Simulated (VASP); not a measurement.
Take ZnTe (zinc blende), against free atoms with fixed spin and no zero-point term, in VASP with PAW potentials, and its cohesive energy.

### Question
One run gives 2.43 eV/atom. Which level is it?
A. RPBE
B. PBE
C. PBEsol
D. r2SCAN

### Answer
D, r2SCAN.  The others give 1.87 (RPBE), 2.23 (PBE), 2.60 (PBEsol).

Only levels that ran to the end are used. Left out are those held back, those with too coarse a band path, GW runs whose mesh misses a band edge, hybrids' fits of cells that aren't cubic and levels without matching references; a question may draw on a part of the rest.
